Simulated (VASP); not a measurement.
These are PBEsol GGA, VASP's PBE PAW potentials (set 64) (plane waves; VASP) values and carry that method's errors.

Gaps are without spin-orbit coupling.

Order these relaxed crystals by band gap, smallest first: CdS, Fm-3m (225); CdSe, F-43m (216); MgZnO2, P3m1 (156); SnO2, P4_2/mnm (136).

CdS, Fm-3m (225) (0.12 eV), CdSe, F-43m (216) (0.48 eV), SnO2, P4_2/mnm (136) (0.88 eV), MgZnO2, P3m1 (156) (1.69 eV)
